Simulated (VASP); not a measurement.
# TaAlO3 (P1) in VASP: relaxation of cell and atoms with PBE

Aim: the relaxation of cell and atoms of TaAlO3 with PBE.

Everything below comes from runs of VASP 6.6.1. Logs are shortened: lines on timing, memory, paths and dates and some standing lists are left out, and cuts for length are marked.

## 1. Starting point

The typed cell holds 10 atoms: a = 5.707 Å, b = 5.625 Å, c = 5.723 Å, α = 50.79°, β = 50.92°, γ = 50.31°.

The cell was built by a generator and needn't be a form met in nature.

## 2. Relaxation of cell and atoms, PBE

INCAR reads:

```
PREC     = Normal         # precision mode
ENCUT    = 520            # plane-wave cutoff, eV
EDIFF    = 1E-5           # SCF threshold, eV
ISMEAR   = 0              # smearing method
SIGMA    = 0.15           # smearing width, eV
LREAL    = Auto         
LASPH    = T              # aspherical terms in the spheres
NELM     = 80             # most SCF steps
ALGO     = Fast           # electronic algorithm
ISIF     = 3              # what is computed and relaxed
LWAVE    = F              # write WAVECAR
LCHARG   = F              # write CHGCAR
GGA      = PE             # functional
IBRION   = 2              # ionic algorithm
NSW      = 110            # ionic steps
EDIFFG   = -0.03          # ionic threshold
ISYM     = 0            
KPAR     = 4
```

KPOINTS reads:

```
Automatic mesh
0
Gamma
  6 6 6
```

POSCAR reads:

```
TaAlO3
1.0
    2.4570302900      1.4074798100      4.9550957500
   -2.3602864200      1.3804119800      4.9155717100
    0.0249305000     -2.8619057800      4.9561549800
Ta Al O
2 2 6
Direct
    0.6249004700      0.6780577100      0.6483229300
    0.3507427200      0.3065051400      0.3905486100
    0.8792698900      0.8059694600      0.8677033600
    0.1158329300      0.1983013400      0.1253606100
    0.9385826000      0.1939929600      0.5735530700
    0.5774904600      0.9061295500      0.2255092500
    0.1930908800      0.5775916500      0.9631807700
    0.0593835500      0.7694551100      0.4443316700
    0.4374661600      0.0816355900      0.7637319500
    0.7735851200      0.4454926400      0.0677835700
```

Potentials or basis: VASP PAW PBE potentials, release 64 (Ta_pv, Al, O).

On the command line:

```console
$ cat potpaw_PBE.64/Ta_pv/POTCAR potpaw_PBE.64/Al/POTCAR potpaw_PBE.64/O/POTCAR > POTCAR
$ mpirun -np 4 vasp_std > vasp.out
```

OUTCAR:

```text
PREC = Normal
   ENCUT = 520
   EDIFF = 1E-5
   ISMEAR = 0
   LREAL = Auto
   LASPH = T
   NELM = 80
   ISIF = 3
   GGA = PE
   IBRION = 2
   NSW = 110
   EDIFFG = -0.03
   ISYM = 0

 ion  position               nearest neighbor table
   1  0.625  0.678  0.648-   6 2.01   7 2.13   9 2.15   8 2.23   5 2.25  10 2.32   2 2.52   2 2.97
                             3 3.00   2 3.07   3 3.27   3 3.42
   2  0.351  0.307  0.391-   9 1.88   8 2.12  10 2.19   5 2.23   6 2.25   7 2.33   1 2.52   1 2.97
                             4 3.04   1 3.07   4 3.25   4 3.34
   3  0.879  0.806  0.868-   7 1.60   6 1.80   5 1.81  10 1.88   8 2.05   9 2.20   4 2.43   1 3.00
                             4 3.08   4 3.12   1 3.27   1 3.42
   4  0.116  0.198  0.125-  10 1.62   9 1.86   7 1.95   8 1.98   5 2.07   6 2.27   3 2.43   2 3.04
                             3 3.08   3 3.12   2 3.25   2 3.34
   5  0.939  0.194  0.574-   3 1.81   4 2.07   2 2.23   1 2.25
   6  0.577  0.906  0.226-   3 1.80   1 2.01   2 2.25   4 2.27
   7  0.193  0.578  0.963-   3 1.60   4 1.95   1 2.13   2 2.33
   8  0.059  0.769  0.444-   4 1.98   3 2.05   2 2.12   1 2.23
   9  0.437  0.082  0.764-   4 1.86   2 1.88   1 2.15   3 2.20
  10  0.774  0.445  0.068-   4 1.62   3 1.88   2 2.19   1 2.32

IMPORTANT INFORMATION: All symmetrisations will be switched off!
NOSYMM: (Re-)initialisation of all symmetry stuff for point group C_1.

----------------------------------------------------------------------------------------

                                     Primitive cell

  volume of cell :     101.3130

  direct lattice vectors                    reciprocal lattice vectors
     2.457030290  1.407479810  4.955095750     0.206384629  0.116673053  0.066334086
    -2.360286420  1.380411980  4.915571710    -0.208825249  0.118976775  0.069752951
     0.024930500 -2.861905780  4.956154980     0.000774772 -0.234650656  0.066267624

  length of vectors
     5.707098313  5.624885284  5.723163322     0.246185758  0.250257731  0.243829712

  position of ions in fractional coordinates (direct lattice)
     0.624900470  0.678057710  0.648322930
     0.350742720  0.306505140  0.390548610
     0.879269890  0.805969460  0.867703360
     0.115832930  0.198301340  0.125360610
     0.938582600  0.193992960  0.573553070
     0.577490460  0.906129550  0.225509250
     0.193090880  0.577591650  0.963180770
     0.059383550  0.769455110  0.444331670
     0.437466160  0.081635590  0.763731950
     0.773585120  0.445492640  0.067783570

  ion indices of the primitive-cell ions
   primitive index   ion index
                 1           1
                 2           2
                 3           3
                 4           4
                 5           5
                 6           6
                 7           7
                 8           8
                 9           9
                10          10

----------------------------------------------------------------------------------------

 KPOINTS: Automatic mesh

Automatic generation of k-mesh.
 Grid dimensions read from file:
 generate k-points for:    6    6    6

 Generating k-lattice:

  Cartesian coordinates                     Fractional coordinates (reciprocal lattice)
     0.034397438  0.019445509  0.011055681     0.166666667  0.000000000  0.000000000
    -0.034804208  0.019829462  0.011625492    -0.000000000  0.166666667  0.000000000
     0.000129129 -0.039108443  0.011044604     0.000000000  0.000000000  0.166666667

  Length of vectors
     0.041030960  0.041709622  0.040638285

  Shift w.r.t. Gamma in fractional coordinates (k-lattice)
     0.000000000  0.000000000  0.000000000

 Subroutine IBZKPT returns following result:
 ===========================================

 Found    112 irreducible k-points:

 Following reciprocal coordinates:
            Coordinates               Weight
  0.000000  0.000000  0.000000      1.000000
  0.166667 -0.000000  0.000000      2.000000
  0.333333  0.000000  0.000000      2.000000
  0.500000 -0.000000  0.000000      1.000000
 -0.000000  0.166667  0.000000      2.000000
  0.166667  0.166667  0.000000      2.000000
[... 16 lines left out ...]
  0.333333 -0.000000  0.166667      2.000000
  0.500000 -0.000000  0.166667      2.000000
 [... further k-points ...]
   k-points           NKPTS =    112   k-points in BZ     NKDIM =    112   number of bands    NBANDS=     38
   number of dos      NEDOS =    301   number of ions     NIONS =     10
   total plane-waves  NPLWV =  32768
   dimension x,y,z NGX =    32 NGY =   32 NGZ =   32
   dimension x,y,z NGXF=    64 NGYF=   64 NGZF=   64
   ions per type =               2   2   6
   NGX,Y,Z   is equivalent  to a cutoff of   9.32,  9.46,  9.30 a.u.
   NGXF,Y,Z  is equivalent  to a cutoff of  18.64, 18.92, 18.59 a.u.
 SYSTEM =  unknown system
   PREC   = normal    normal or accurate (medium, high low for compatibility)
   ISTART =      0    job   : 0-new  1-cont  2-samecut
   ICHARG =      2    charge: 1-file 2-atom 10-const
   ISPIN  =      1    spin polarized calculation?
   LNONCOLLINEAR =      F non collinear calculations
   LSORBIT =      F    spin-orbit coupling
   LASPH  =      T    aspherical Exc in radial PAW
   ENCUT  =  520.0 eV  38.22 Ry    6.18 a.u.  10.61 10.46 10.64*2*pi/ulx,y,z
   NELM   =     80;   NELMIN=  2; NELMDL= -5     # of ELM steps
   EDIFF  = 0.1E-04   stopping-criterion for ELM
   LREAL  =      T    real-space projection
   EDIFFG = -.3E-01   stopping-criterion for IOM
   NSW    =    110    number of steps for IOM
   IBRION =      2    ionic relax: 0-MD 1-quasi-New 2-CG
   NFREE  =      1    steps in history (QN), initial steepest desc. (CG)
   ISIF   =      3    stress and relaxation
   ISYM   =      0    0-nonsym 1-usesym 2-fastsym
   POTIM  = 0.5000    time-step for ionic-motion
   TEBEG  =    0.0;   TEEND  =   0.0 temperature during run
   PSTRESS=    0.0 pullay stress
   NELECT =      64.0000    total number of electrons
   NUPDOWN=      -1.0000    fix difference up-down
   EMIN   =  10.00;   EMAX   =-10.00  energy-range for DOS
   EFERMI =   0.00;   METHOD = LEGACY
   ISMEAR =     0;   SIGMA  =   0.15  broadening in eV -4-tet -1-fermi 0-gaus
   EFERMI_NEDOS =   21; number of points for ismear=-14 and -15
   IALGO  =     68    algorithm
   IMIX   =      4    mixing-type and parameters
     AMIX     =   0.40;   BMIX     =  1.00
     AMIX_MAG =   1.60;   BMIX_MAG =  1.00
  volume/ion in A,a.u.               =      10.13        68.37
  Fermi-wavevector in a.u.,A,eV,Ry     =   1.404688  2.654475 26.846306  1.973148
  Thomas-Fermi vector in A             =   2.527224
   LORBIT       =      0    0 simple, 1 ext, 2 COOP (PROOUT), +10 PAW based schemes
   GGA     = PE    functional components
   LHFCALC =     F    Hartree Fock is set to
   AEXX    =    0.0000 exact exchange contribution
   IVDW    =     0    specifies the selected vdW correction
   LEPSILON=     F    determine dielectric tensor
   LRPA    =     F    only Hartree local field effects (RPA)
 conjugate gradient relaxation of ions
 non-spin polarized calculation
 RMM-DIIS sequential band-by-band and
 Gauss-broadening in eV      SIGMA  =   0.15
  energy-cutoff  :      520.00
  volume of cell :      101.31
 maximum number of plane-waves:      2756
   NGX = 21   NGY = 21   NGZ = 21

--------------------------------------- Ionic step        1  -------------------------------------------

 number of electron      63.9999999 magnetization

 Free energy of the ion-electron system (eV)
  ---------------------------------------------------
  ext. energy  EPLUGINS =         0.00000000
  ---------------------------------------------------
  free energy    TOTEN  =       -82.96602683 eV

  energy without entropy =      -82.93573026  energy(sigma->0) =      -82.95087855

------------------------ aborting loop because EDIFF is reached ----------------------------------------

  FORCE on cell =-STRESS in cart. coord.  units (eV):
  Direction    XX          YY          ZZ          XY          YZ          ZX
  --------------------------------------------------------------------------------------
  -------------------------------------------------------------------------------------
  Total       19.2386136      5.5545749      5.8577049     -5.4862854     -5.8625797      6.7557856
  in kB      304.2421126     87.8408198     92.6345596    -86.7608808    -92.7116513    106.8369335
  external PRESSURE =     161.5724974 kB  Pullay stress =       0.0000000 kB
[... 113 lines left out ...]
  FREE ENERGIE OF THE ION-ELECTRON SYSTEM (eV)
  ---------------------------------------------------
  free  energy   TOTEN  =       -85.1545905472 eV

  energy  without entropy=      -85.1167937715  energy(sigma->0) =      -85.13569216

[... ionic steps 4 to 24 ...]

--------------------------------------- Ionic step       25  -------------------------------------------

 number of electron      64.0000014 magnetization

------------------------ aborting loop because EDIFF is reached ----------------------------------------

  FORCE on cell =-STRESS in cart. coord.  units (eV):
  Direction    XX          YY          ZZ          XY          YZ          ZX
  --------------------------------------------------------------------------------------
  -------------------------------------------------------------------------------------
  Total       -0.1238963     -0.0914399     -0.0691015     -0.0238100      0.0162961     -0.0456611
  in kB       -1.9135508     -1.4122691     -1.0672577     -0.3677401      0.2516901     -0.7052247
  external PRESSURE =      -1.4643592 kB  Pullay stress =       0.0000000 kB
[... 73 lines left out ...]
  energy  without entropy=      -85.7337606285  energy(sigma->0) =      -85.74326256

--------------------------------------- Ionic step       27  -------------------------------------------

 number of electron      64.0000017 magnetization

 Free energy of the ion-electron system (eV)
  ---------------------------------------------------
  ext. energy  EPLUGINS =         0.00000000
  ---------------------------------------------------
  free energy    TOTEN  =       -85.75281733 eV

  energy without entropy =      -85.73378218  energy(sigma->0) =      -85.74329976

 E-fermi :   7.7299     XC(G=0): -11.6976

 val. band max:        7.7267961352   @ k =   0.0000  -0.1667   0.3333
 cond. band min:       7.7326207532   @ k =   0.5000   0.5000   0.0000
 fundamental gap:      0.0058246180
 Fermi energy:         7.7298835775

 k-point     1 :       0.0000    0.0000    0.0000
  band No.  band energies     occupation
      1     -28.2170      2.00000
      2     -28.2007      2.00000
      3     -28.1583      2.00000
      4     -27.9107      2.00000
      5     -27.8906      2.00000
      6     -27.1045      2.00000
[... 973 lines left out ...]
     37      11.6437      0.00000
     38      11.8263      0.00000

 [... further k-points ...]

------------------------ aborting loop because EDIFF is reached ----------------------------------------

  FORCE on cell =-STRESS in cart. coord.  units (eV):
  Direction    XX          YY          ZZ          XY          YZ          ZX
  --------------------------------------------------------------------------------------
  -------------------------------------------------------------------------------------
  Total        0.0682474      0.0466188      0.1054095      0.0426147      0.0636723      0.0042951
  in kB        1.0551736      0.7207731      1.6297354      0.6588656      0.9844373      0.0664070
  external PRESSURE =       1.1352274 kB  Pullay stress =       0.0000000 kB
[... 25 lines left out ...]
  FREE ENERGIE OF THE ION-ELECTRON SYSTEM (eV)
  ---------------------------------------------------
  free  energy   TOTEN  =       -85.7528173320 eV

  energy  without entropy=      -85.7337821814  energy(sigma->0) =      -85.74329976

 reached required accuracy - stopping structural energy minimisation
```

Run time: 13 min. Hardware: 4 MPI ranks of Intel Xeon Platinum 8488C (Sapphire Rapids), shared host; peak memory 0.36 GiB.

What came out:

- Free energy: -85.7528 eV
- Relaxed volume: 10.36 Å³/atom
- Relaxed cell: a = 5.556 Å, b = 5.754 Å, c = 5.855 Å, α = 50.82°, β = 51.44°, γ = 50.17°
- Space group after relaxing (to 0.05 Å): P-1 (No. 2)
- Energy gained by relaxing: 278.7 meV/atom
- Ionic steps: 27
- Pressure after relaxing: 0.1 GPa
- Largest force after relaxing: 0.030 eV/Å
- Band gap on the k mesh: none (metal or under the smearing width)

Forces on the atoms (eV/Å):
```
Ta  -0.007  0.004 -0.008
Ta  -0.004 -0.013 -0.004
Al  -0.009 -0.002  0.008
Al   0.005  0.013  0.000
O    0.009 -0.011  0.006
O    0.012 -0.004 -0.007
O    0.005  0.001 -0.004
O   -0.007 -0.006 -0.011
O    0.002  0.029  0.008
O   -0.006 -0.010  0.012
```

Stress tensor (GPa, compression positive):
```
0.11 0.07 0.01
0.07 0.07 0.10
0.01 0.10 0.16
```

Step by step:
```tsv
step	energy change (eV)	largest force (eV/Å)	pressure (GPa)	volume (Å³)
1	0.0000	7.5376	16.16	101.31
2	-0.1554	4.3159	-10.63	116.63
3	-2.1886	1.4126	-6.94	107.37
4	-2.2128	1.4231	-6.16	106.94
5	-2.2244	1.4351	-5.11	106.34
6	-2.5236	0.8406	4.05	102.50
7	-2.5258	0.8480	3.20	102.79
8	-2.6429	0.4009	-0.50	104.24
9	-2.6465	0.4691	-1.26	104.54
10	-2.6866	0.2769	-0.23	103.91
11	-2.6890	0.2894	0.19	103.71
12	-2.7018	0.2571	0.15	103.69
13	-2.7028	0.3377	0.14	103.69
14	-2.7150	0.2849	-0.05	103.75
15	-2.7356	0.3746	-0.48	103.95
16	-2.7461	0.3475	-0.33	103.87
17	-2.7554	0.3244	-0.04	103.75
18	-2.7476	0.6114	0.55	103.52
19	-2.7571	0.3145	0.06	103.69
20	-2.7685	0.2355	-0.02	103.70
21	-2.7770	0.2935	-0.16	103.70
22	-2.7831	0.1212	0.06	103.62
23	-2.7849	0.1150	0.28	103.54
24	-2.7863	0.0540	-0.01	103.69
25	-2.7864	0.0529	-0.15	103.74
26	-2.7867	0.0341	0.02	103.67
27	-2.7868	0.0297	0.11	103.63
```

Final structure:
```yaml
crystal:
  lattice:
    - [2.28402, 1.34242, 4.88413]
    - [-2.51310, 1.35773, 4.99462]
    - [-0.10273, -3.00215, 5.02533]
  atoms:
    - { symbol: Ta, position: [0.66197, 0.67198, 0.63264] }
    - { symbol: Ta, position: [0.32832, 0.32062, 0.38133] }
    - { symbol: Al, position: [0.84433, 0.84652, 0.84964] }
    - { symbol: Al, position: [0.14565, 0.14601, 0.16453] }
    - { symbol: O, position: [0.92343, 0.22687, 0.54879] }
    - { symbol: O, position: [0.56852, 0.93640, 0.21522] }
    - { symbol: O, position: [0.23064, 0.55491, 0.94949] }
    - { symbol: O, position: [0.06676, 0.76594, 0.46495] }
    - { symbol: O, position: [0.42119, 0.05607, 0.79912] }
    - { symbol: O, position: [0.75954, 0.43780, 0.06431] }
```

Spin-orbit coupling is left out, which matters for the levels of Ta.
